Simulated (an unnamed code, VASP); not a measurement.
## Cross-check of WSO between VASP and the unnamed code

Wanted: the spread between two codes on one cell, functional and k mesh. The cell is taken from a series of runs on this material, whose earlier steps may have relaxed, scaled, displaced or heated it; both programs get it as it stands.

Main program and level: unnamed code; plane waves, with VASP 6.6.1 beside it; PBE, r2SCAN and PBE, spin-orbit coupling.

**1. Starting point**

The cell holds 3 atoms: 1 W, 1 O and 1 S. Cell: a = 3.005 Å, b = 3.005 Å, c = 28.800 Å, α = 90.0°, β = 90.0°, γ = 120.0°. Vacuum lies along c.

**2. VASP: single point, PBE**

With cell and atoms fixed, the geometry can't cause a difference; cores, projectors, grids and the points listed under the comparison can.

Lines of VASP's logs that name or quote its potential files are left out.

INCAR

```
SYSTEM = WSO
PREC = Accurate
ENCUT = 520
EDIFF = 1E-06
NELM = 120
ISMEAR = -1
SIGMA = 0.02
LREAL = .FALSE.
ALGO = Normal
GGA = PE
NBANDS = 15
LASPH = .TRUE.
LORBIT = 11
LWAVE = .FALSE.
LCHARG = .FALSE.
ISIF = 2
LDIPOL = .TRUE.
IDIPOL = 3
DIPOL = 0.5 0.5 0.503
LVHAR = .TRUE.
GGA_COMPAT = .FALSE.
EFERMI = MIDGAP
NELMDL = -8
KPAR = 2
```

POSCAR

```
WSO
1.0
    3.0054232082      0.0000000000      0.0000000000
   -1.5027116041      2.6027728474      0.0000000000
    0.0000000000      0.0000000000     28.8000000000
W O S
1 1 1
Direct
    0.3333333333      0.6666666667      0.5081420806
    0.6666666666      0.3333333334      0.5486219072
    0.6666666666      0.3333333334      0.4513780928
```

KPOINTS

```
Automatic mesh
0
Gamma
9 9 1
0 0 0
```

The projector-augmented-wave data sets are W, O and S (PBE family, release 64).

Launch:

```sh
> mpirun -np 2 vasp_std
```

Numbers of over 12 decimals in the logs are rounded to 6 here.

Output:

```text
[banner, memory and clock lines left out]
running    2 mpi-ranks, on    1 nodes
 distrk:  each k-point on    1 cores,    2 groups
 distr:  one band on    1 cores,    1 groups

 POSCAR found type information on POSCAR W O S
 POSCAR found :  3 types and       3 ions
 LDA part: xc-table for (Slater+PW92), standard interpolation
 POSCAR, INCAR and KPOINTS ok, starting setup
 FFT: planning ... GRIDC
 FFT: planning ... GRID_SOFT
 FFT: planning ... GRID
 WAVECAR not read
 entering main loop
       N       E                     dE             d eps       ncg     rms          rms(c)
DAV:   1     0.160652836921E+03    0.16065E+03   -0.62123E+03   360   0.874E+02
DAV:   2    -0.648847968542E+01   -0.16714E+03   -0.15308E+03   612   0.185E+02
DAV:   3    -0.285910105971E+02   -0.22103E+02   -0.21920E+02   495   0.896E+01
DAV:   4    -0.290620779749E+02   -0.47107E+00   -0.46923E+00   502   0.149E+01
DAV:   5    -0.290693794297E+02   -0.73015E-02   -0.72942E-02   479   0.171E+00
DAV:   6    -0.290695883586E+02   -0.20893E-03   -0.20892E-03   479   0.302E-01
DAV:   7    -0.290695970986E+02   -0.87400E-05   -0.87400E-05   501   0.555E-02
DAV:   8    -0.290695974608E+02   -0.36220E-06   -0.36215E-06   491   0.111E-02    0.319E+01
DAV:   9    -0.263146198027E+02    0.27550E+01   -0.11125E+01   524   0.310E+01    0.123E+01
DAV:  10    -0.261188775394E+02    0.19574E+00   -0.29499E+00   516   0.175E+01    0.916E+00
DAV:  11    -0.259101274938E+02    0.20875E+00   -0.49743E-01   539   0.793E+00    0.909E-01
DAV:  12    -0.259137499089E+02   -0.36224E-02   -0.10993E-01   479   0.236E+00    0.897E-01
DAV:  13    -0.259131499895E+02    0.59992E-03   -0.23768E-03   514   0.394E-01    0.551E-01
DAV:  14    -0.259115594259E+02    0.15906E-02   -0.37448E-03   530   0.464E-01    0.411E-01
[...]
DAV:  21    -0.259116235269E+02   -0.21117E-04   -0.24593E-06   483   0.112E-02    0.168E-02
DAV:  22    -0.259116398617E+02   -0.16335E-04   -0.13283E-06   400   0.788E-03    0.110E-02
DAV:  23    -0.259116493937E+02   -0.95320E-05   -0.96297E-07   418   0.747E-03    0.764E-03
DAV:  24    -0.259116561529E+02   -0.67592E-05   -0.31075E-07   377   0.340E-03    0.860E-03
DAV:  25    -0.259116584371E+02   -0.22842E-05   -0.70871E-08   404   0.167E-03    0.438E-03
DAV:  26    -0.259116598563E+02   -0.14192E-05   -0.85890E-08   376   0.221E-03    0.326E-03
DAV:  27    -0.259116614880E+02   -0.16318E-05   -0.12137E-07   390   0.245E-03    0.152E-03
DAV:  28    -0.259116618110E+02   -0.32296E-06   -0.13055E-08   411   0.754E-04
   1 F= -.25911662E+02 E0= -.25911662E+02  d E =-.143730E-17
```

Hardware: 2 MPI ranks of Intel Xeon 6975P-C (Granite Rapids), shared host.

Parts of OUTCAR (step 2):

```text
ion  position               nearest neighbor table
   1  0.333  0.667  0.508-   2 2.09   2 2.09   2 2.09   3 2.38   3 2.38   3 2.38
   2  0.667  0.333  0.549-   1 2.09   1 2.09   1 2.09
   3  0.667  0.333  0.451-   1 2.38   1 2.38   1 2.38

  LATTYP: Found a hexagonal cell.
 ALAT       =     3.0054232082
 C/A-ratio  =     9.5826770491

 Subroutine GETGRP returns: Found  6 space group operations
 (whereof  6 operations were pure point group operations)

The static configuration has the point symmetry C_3v.

 Found     12 irreducible k-points:

   k-points           NKPTS =     12   k-points in BZ     NKDIM =     12   number of bands    NBANDS=     15

   dimension x,y,z NGX =    24 NGY =   24 NGZ =  216
   dimension x,y,z NGXF=    48 NGYF=   48 NGZF=  432

   ENCUT  =  520.0 eV  38.22 Ry    6.18 a.u.   5.59  5.59 53.55*2*pi/ulx,y,z

   NELECT =      18.0000    total number of electrons

 k-points in reciprocal lattice and weights: Automatic mesh
   0.00000000  0.00000000  0.00000000       0.012
   0.11111111  0.00000000  0.00000000       0.074
   0.22222222  0.00000000  0.00000000       0.074
   0.33333333  0.00000000  0.00000000       0.074
   0.44444444  0.00000000  0.00000000       0.074
   0.11111111  0.11111111  0.00000000       0.074
   0.22222222  0.11111111  0.00000000       0.148
   0.33333333  0.11111111  0.00000000       0.148
   0.44444444  0.11111111  0.00000000       0.074
   0.22222222  0.22222222  0.00000000       0.074
   0.33333333  0.22222222  0.00000000       0.148
   0.33333333  0.33333333  0.00000000       0.025

 dipolmoment           0.000000      0.000000      0.075456 electrons x Angstroem

 average (electrostatic) potential at core
       1 -50.1039       2 -79.5853       3 -95.7089

 E-fermi :  -2.6676

 k-point     1 :       0.0000    0.0000    0.0000
  band No.  band energies     occupation
    ...
      5      -8.5718      2.00000
      6      -6.9133      2.00000
      7      -5.6639      2.00000
      8      -5.6639      2.00000
      9      -3.4235      2.00000
     10      -1.1041      0.00000
     11      -1.1041      0.00000
     12      -0.5950      0.00000
     13      -0.5950      0.00000
     14       0.3461      0.00000
    ...

 k-point     2 :       0.1111    0.0000    0.0000
  band No.  band energies     occupation
    ...
      5      -8.4590      2.00000
      6      -6.9511      2.00000
      7      -6.0387      2.00000
      8      -5.8461      2.00000
      9      -3.6697      2.00000
     10      -1.2735      0.00000
     11      -1.1107      0.00000
     12      -0.8642      0.00000
     13      -0.3332      0.00000
     14       0.9251      0.00000
    ...

 k-point     3 :       0.2222    0.0000    0.0000
  band No.  band energies     occupation
    ...
      5      -8.2982      2.00000
      6      -7.7418      2.00000
      7      -6.3036      2.00000
      8      -6.0582      2.00000
      9      -4.4223      2.00000
     10      -1.5046      0.00000
     11      -1.1563      0.00000
     12      -0.6467      0.00000
     13       0.3167      0.00000
     14       1.8051      0.00000
    ...

  Total       -0.1349048     -0.1349048     -0.0724005     -0.0000000      0.0000000      0.0000000
  in kB       -0.9594082     -0.9594082     -0.5148940     -0.0000000      0.0000000      0.0000000
  external PRESSURE =      -0.8112368 kB  Pullay stress =       0.0000000 kB

  energy-cutoff  :      520.00
  volume of cell :      225.29
      direct lattice vectors                 reciprocal lattice vectors
     3.005423208  0.000000000  0.000000000     0.332731842  0.192102819  0.000000000
    -1.502711604  2.602772847  0.000000000     0.000000000  0.384205637  0.000000000
     0.000000000  0.000000000 28.800000000     0.000000000  0.000000000  0.034722222

 POSITION                                       TOTAL-FORCE (eV/Angst)
 -----------------------------------------------------------------------------------
     -0.00000      1.73518     14.63449         0.000000     -0.000000     -0.119752
      1.50271      0.86759     15.80031         0.000000      0.000000      0.058136
      1.50271      0.86759     12.99969        -0.000000     -0.000000      0.061617
 -----------------------------------------------------------------------------------
    total drift:                                0.000001     -0.000000     -0.000138

  FREE ENERGIE OF THE ION-ELECTRON SYSTEM (eV)
  ---------------------------------------------------
  free  energy   TOTEN  =       -25.9116618110 eV

  energy  without entropy=      -25.9116618110  energy(sigma->0) =      -25.91166181

 vacuum level on the upper side and lower side of the slab         3.074         1.329

 total charge
# of ion       s       p       d       tot
------------------------------------------
    1        0.564   0.764   4.214   5.541
    2        1.576   3.398   0.000   4.973
    3        1.365   2.375   0.000   3.739
--------------------------------------------------
tot          3.504   6.536   4.214  14.254

[... 3 further parts left out ...]
```

This run has no spin polarisation, so a moment on W, if there is one, isn't seen. The data set W keeps the semicore shell frozen, which is cheaper and a little less accurate.

**3. The unnamed code: single point, PBE**

The unnamed code runs on its PAW soft_1 files.

The same cell, functional, mesh and smearing now go to the unnamed code, which takes its cutoff from its data sets.

input.yaml

```yaml
crystal:
  lattice:
    - [3.0054232082, 0.0, 0.0]
    - [-1.5027116041, 2.6027728474, 0.0]
    - [0.0, 0.0, 28.8]
  atoms:
    - { symbol: W, position: [0.3333333333, 0.6666666667, 0.5081420806] }
    - { symbol: O, position: [0.6666666667, 0.3333333333, 0.5486219072] }
    - { symbol: S, position: [0.6666666667, 0.3333333333, 0.4513780928] }
  periodic: [true, true, false]
kpoints:
  mp_grid: { grid: [9, 9, 1] }
  band_path:
    path:
      - [0, 0, 0]
      - [0.5, 0, 0]
      - [0.3333333333333, 0.3333333333333, 0]
      - [0, 0, 0]
    npoints: 10
hamiltonian:
  xc: pbe
  pseudopotentials: { kind: paw, paw: { folder: soft_1 } }
scf:
  occupations: { method: fermi_dirac, width: 0.02 }
  n_extra_bands: 5
output:
  eigenvalues: true
  write_density: true
  write_potential: true
  elf: true
  volumetric_format: npy
```

Launch:

```sh
> dft run input.yaml --threads 4 --pin off --max-ram 17510MiB --backend cpu --events-out ev --progress --plain --runs-dir out
```

Output:

```text
scf.n_extra_bands = 5 over 13 filled bands (N_el = 26.0): the run solves 18 bands
Engine: dft, x86_64-unknown-linux-gnu
Pseudopotentials: kind: paw
Pseudopotential: W, paw, valence charge 14, recommended cutoff 420 eV (normal), soft_1/W.paw
Pseudopotential: O, paw, valence charge 6, recommended cutoff 420 eV (normal), soft_1/O.paw
Pseudopotential: S, paw, valence charge 6, recommended cutoff 420 eV (normal), soft_1/S.paw
Functional definition: PBE
  parameter kappa = 0.804
  parameter beta = 0.066725
  exchange = pbe_x(kappa = kappa, mu = beta*pi^2/3)
  correlation = pbe_c(beta = beta)
Crystal: 3 atoms, lattice volume = 225.286 Å³
Basis set: ecut = 420 eV, 4249 PW (Γ)
Bands: 18, of which v1, the nominal top of the filled ones, is band 13 counted from 1 (12 counted from 0)
Symmetry: 6 space group operations
Space group: P3m1 (ITA 156), of the structure as read, at distance tolerance 6.1e-5 Å
k-points: 12 of 81 (time reversal used)
Non-local potential: W, projectors of the file, l = 0: 3, l = 1: 2, l = 2: 2, l = 3: 1
Non-local potential: O, projectors of the file, l = 0: 2, l = 1: 2, l = 2: 1
Non-local potential: S, projectors of the file, l = 0: 2, l = 1: 2, l = 2: 1
PAW form: soft (Blöchl's): semilocal exchange-correlation on the pseudo side does not see the compensation charge
PAW one-centre angular grid: W, 590 points (default); XC on 64 Gauss nodes
PAW one-centre angular grid: O, 110 points (default); XC on 64 Gauss nodes
PAW one-centre angular grid: S, 110 points (default); XC on 64 Gauss nodes
Initial density: superposition of atomic densities (neutral atoms: chi_scale 0, normalization atom)
Initial wavefunctions: pseudopotential atomic-orbital guess
Functional: x = pbe(κ = 0.804, μ = 0.219515), c = pbe(β = 0.066725)
SCF iter   1: F=—  HF=-11858.380157 eV  |F-HF|=—  |Δ(HF+E_count)|=         —  Δρ=5.15e-2  dr2=7.16e0  ethr=3.10e-3  ⟨swp⟩=17.0  Hψ=2418  notcnv=0
preconditioner: auto → none  [insulator: Δε(μ)=2.181 eV  Ē_g=11.727 eV  σ=0.020 eV  W_gap=1.00  n_scr=16 (ndim 8)  ℏωp=10.5 eV  f_vac=0.775  D(μ)=0.00/eV (n_scr^D=0)  ε∞_Penn≈1.8]
SCF iter   2: F=—  HF=-11860.441007 eV  |F-HF|=—  |Δ(HF+E_count)|=    2.06e0  Δρ=9.11e-2  dr2=4.75e1  ethr=3.10e-3  ⟨swp⟩=6.6  Hψ=923  notcnv=0  defer=12  recentre
preconditioner: auto → LDOS  [insulator: Δε(μ)=0.096 eV  Ē_g=9.827 eV  σ=0.020 eV  W_gap=0.75  n_scr=16 (ndim 8)  ℏωp=10.5 eV  f_vac=0.781  D(μ)=1.68/eV (n_scr^D=10)  ε∞_Penn≈2.1  β→1.0]
SCF iter   3: F=—  HF=-11857.215096 eV  |F-HF|=—  |Δ(HF+E_count)|=    3.23e0  Δρ=2.75e-2  dr2=2.22e0  ethr=3.10e-3  ⟨swp⟩=5.6  Hψ=828  notcnv=0
SCF iter   4: F=—  HF=-11857.090426 eV  |F-HF|=—  |Δ(HF+E_count)|=   1.25e-1  Δρ=1.29e-2  dr2=2.92e0  ethr=3.10e-3  ⟨swp⟩=4.7  Hψ=670  notcnv=0  defer=12
SCF iter   5: F=—  HF=-11856.784616 eV  |F-HF|=—  |Δ(HF+E_count)|=   3.06e-1  Δρ=4.82e-3  dr2=6.45e-2  ethr=3.10e-3  ⟨swp⟩=3.9  Hψ=465  notcnv=0  defer=12
SCF iter   6: F=—  HF=-11856.781038 eV  |F-HF|=—  |Δ(HF+E_count)|=   3.58e-3  Δρ=1.46e-3  dr2=2.14e-2  ethr=2.48e-4  ⟨swp⟩=3.9  Hψ=559  notcnv=0  defer=12
SCF iter   7: F=—  HF=-11856.778970 eV  |F-HF|=—  |Δ(HF+E_count)|=   2.07e-3  Δρ=5.49e-4  dr2=2.15e-3  ethr=8.24e-5  ⟨swp⟩=3.2  Hψ=326  notcnv=0  defer=12
SCF iter   8: F=—  HF=-11856.779040 eV  |F-HF|=—  |Δ(HF+E_count)|=   7.00e-5  Δρ=2.10e-4  dr2=3.01e-4  ethr=8.26e-6  ⟨swp⟩=3.6  Hψ=516  notcnv=0  defer=12
SCF iter   9: F=—  HF=-11856.779016 eV  |F-HF|=—  |Δ(HF+E_count)|=   2.37e-5  Δρ=7.70e-5  dr2=3.21e-5  ethr=1.16e-6  ⟨swp⟩=3.2  Hψ=331  notcnv=0  defer=12
SCF iter  10: F=—  HF=-11856.778998 eV  |F-HF|=—  |Δ(HF+E_count)|=   1.83e-5  Δρ=3.87e-5  dr2=7.07e-6  ethr=1.24e-7  ⟨swp⟩=3.7  Hψ=446  notcnv=0  defer=12
SCF iter  11: F=—  HF=-11856.778997 eV  |F-HF|=—  |Δ(HF+E_count)|=   7.16e-7  Δρ=2.21e-5  dr2=2.87e-6  ethr=2.72e-8  ⟨swp⟩=1.9  Hψ=299  notcnv=0  defer=12
SCF iter  12: F=-11856.778997 eV  HF=-11856.778997 eV  |F-HF|=8.64e-8  |Δ(HF+E_count)|=   2.72e-7  Δρ=2.69e-6  dr2=9.04e-8  ethr=3.85e-10  ⟨swp⟩=16.6  Hψ=1426  notcnv=0
SCF 1 converged in 12 iterations: F = -11856.778997 eV  dr2 = 9.04e-8
  greatest PAW one-centre occupation: 0.999 electrons in one spin orbital (limit 2), on the W atom at site 0 (counted from 0), in its partial waves of l = 0
NSCF: frozen V_eff on 31 k-points
WARN: The output density's exchange-correlation potential varies sharply where the density is thin. Do not read a vacuum level from v_tot or v_xc, or from such a field of the output density. On a cell that repeats whose density bears no net charge and no dipole along the vacuum's axis use v_es (v_loc + v_h of the components); under efield.dipole_correction with no amplitude use v_es + v_field, which holds any externa [...]
SCF converged after 12 iterations
Free energy (F): -11856.778997 eV
Harris-Foulkes:  -11856.778997 eV  (|F-HF|=8.64e-8)
Internal energy: -11856.778997 eV  (E = F + TS)
E sigma→0 (E₀):  -11856.778997 eV
Fermi energy:    -4.842684 eV
--- Per-component energies (eV) ---
  E_band       = -655.996255
  E_kinetic    = 694.718636
  E_local      = -47820.802204  (includes V_loc(G=0)·N_el)
  E_nonlocal   = 61.333535
  E_hartree    = 23513.777112
  E_xc         = -427.848014
  E_vxc        = -404.998057  (∫ρ·V_xc dr)
  E_paw        = -9348.069444  (= ΣΔE_a)
  E_vpaw       = -213.811907  (= ΣTr[D̂ρ^β])
  E_aug_tail   = 0.000891  (compensation charges beyond the density's cutoff)
  E_ewald      = 21470.110490
  E_smearing   = -0.000000  (= −TS)
  E_closure    = -0.000000  (closes the sum)
  Σ components = -11856.778997   (vs F -11856.778997, Δ=0.00e0)
--- Band table (eV; the first three rows and the last of 12) ---
  k-point 0: bands = [... 9 lower, -9.1036, -7.8392, -7.8392, -5.6121, -3.2753, -3.2753, -2.7478, -2.7478, ... 1 higher]
  k-point 1: bands = [... 9 lower, -9.1452, -8.2158, -8.0175, -5.8561, -3.4423, -3.2785, -3.0219, -2.4845, ... 1 higher]
  k-point 2: bands = [... 9 lower, -9.9395, -8.4802, -8.2252, -6.6090, -3.6604, -3.3128, -2.8127, -1.8292, ... 1 higher]
  k-point 11: bands = [... 9 lower, -10.6445, -9.8204, -8.8193, -6.5600, -4.0594, -2.4802, -1.6243, -0.8737, ... 1 higher]
```

It took 2.7 s on 4 threads of Intel Xeon 6975P-C (Granite Rapids), shared host; peak memory 0.5 GiB.

Reading the cycles: dr2 is the Hartree energy of the density residual (eV), the measure of convergence; HF is the Harris–Foulkes estimate of the energy, which meets the free energy F at convergence.

**4. Comparison**

Known differences besides the potentials themselves: the unnamed code cuts the interaction across the vacuum, VASP repeats the sheet with a dipole correction (LDIPOL); the data sets hold 26 valence electrons in the unnamed code (on its PAW soft_1 files) and 18 in VASP; the cutoff is 420 eV in the unnamed code and 520 eV in VASP. Total energies have different zeros and are not compared.

The two programs side by side:

```tsv
quantity	unnamed code	VASP	difference
gap on the k mesh (eV)	1.553	1.512	+0.041
```

A gap on the mesh is an upper bound, since the band edges may lie between its points; neither run holds spin-orbit coupling, which can move the band edges of a compound of W. Where the cell holds vacuum, a pressure given here is an average over it and none of the material.

**5. VASP: single point, r2SCAN**

With cell and atoms fixed, the geometry can't cause a difference; cores, projectors, grids and the points listed under the comparison can.

INCAR

```
SYSTEM = WSO
PREC = Accurate
ENCUT = 580
EDIFF = 1E-06
NELM = 120
ISMEAR = 0
SIGMA = 0.01
LREAL = .FALSE.
ALGO = Normal
METAGGA = R2SCAN
LASPH = .TRUE.
NBANDS = 15
LORBIT = 11
LWAVE = .FALSE.
LCHARG = .FALSE.
ISIF = 2
LDIPOL = .TRUE.
IDIPOL = 3
DIPOL = 0.5 0.5 0.503
LVHAR = .TRUE.
GGA_COMPAT = .FALSE.
EFERMI = MIDGAP
NELMDL = -8
LMIXTAU = .TRUE.
KPAR = 2
```

POSCAR is that of step 2.

KPOINTS is that of step 2.

Launch:

```sh
> mpirun -np 2 vasp_std
```

Output:

```text
[banner, memory and clock lines left out]
running    2 mpi-ranks, on    1 nodes
[...]
|                                                                             |
|               ----> ADVICE to this user running VASP <----                  |
|                                                                             |
|     You enforced a specific xc type in the INCAR file but a different       |
|     [... a line on the potential file left out ...]
|     I HOPE YOU KNOW WHAT YOU ARE DOING!                                     |
|                                                                             |

 LDA part: xc-table for (None), standard interpolation
 POSCAR, INCAR and KPOINTS ok, starting setup
[...]
entering main loop
       N       E                     dE             d eps       ncg     rms          rms(c)
DAV:   1     0.115347931274E+03    0.11535E+03   -0.66549E+03   360   0.956E+02
DAV:   2    -0.547547310975E+02   -0.17010E+03   -0.15740E+03   637   0.189E+02
DAV:   3    -0.752425347298E+02   -0.20488E+02   -0.20299E+02   514   0.886E+01
DAV:   4    -0.755871783988E+02   -0.34464E+00   -0.34363E+00   474   0.136E+01
[...]
DAV:  64    -0.694512921539E+02   -0.41940E-04   -0.23301E-04   360   0.146E-01    0.148E-02
DAV:  65    -0.694512861389E+02    0.60150E-05   -0.36242E-06   465   0.186E-02    0.145E-02
DAV:  66    -0.694512867003E+02   -0.56134E-06   -0.57080E-07   286   0.990E-03
   1 F= -.69451287E+02 E0= -.69451287E+02  d E =0.000000E+00
```

Parts of OUTCAR (step 5):

```text
  Total       -1.0628578     -1.0628578     -1.1032781     -0.0000000      0.0000000      0.0000000
  in kB       -7.5587738     -7.5587738     -7.8462331     -0.0000000      0.0000000      0.0000000
  external PRESSURE =      -7.6545936 kB  Pullay stress =       0.0000000 kB

 POSITION                                       TOTAL-FORCE (eV/Angst)
 -----------------------------------------------------------------------------------
     -0.00000      1.73518     14.63449         0.000000     -0.000000     -0.130686
      1.50271      0.86759     15.80031        -0.000000      0.000000     -0.310042
      1.50271      0.86759     12.99969         0.000000     -0.000000      0.440728
 -----------------------------------------------------------------------------------
    total drift:                                0.000001     -0.000000     -0.009372

  FREE ENERGIE OF THE ION-ELECTRON SYSTEM (eV)
  ---------------------------------------------------
  free  energy   TOTEN  =       -69.4512867003 eV

  energy  without entropy=      -69.4512867003  energy(sigma->0) =      -69.45128670

[... 1 part as in an earlier step ...]

[... 2 further parts left out ...]
[key lines of the parts left out:]
E-fermi :  -2.8498
```

(Part 1 of 2 ends here.)

[Lines on the potential files, build, host, timing and source positions are cut from VASP's logs without a mark.]

[Logs are printed without paths, hosts, clocks, repeated set-up lines and the standing remarks that a program may print on its own settings, such as how far it seeks lower states.]

[Hosts, paths, dates, database ids (printed as entryN), source tags and the programs' standing remarks are cut or masked in the printed files.]

[VASP runs that did not converge can be left out without a line of their own.]
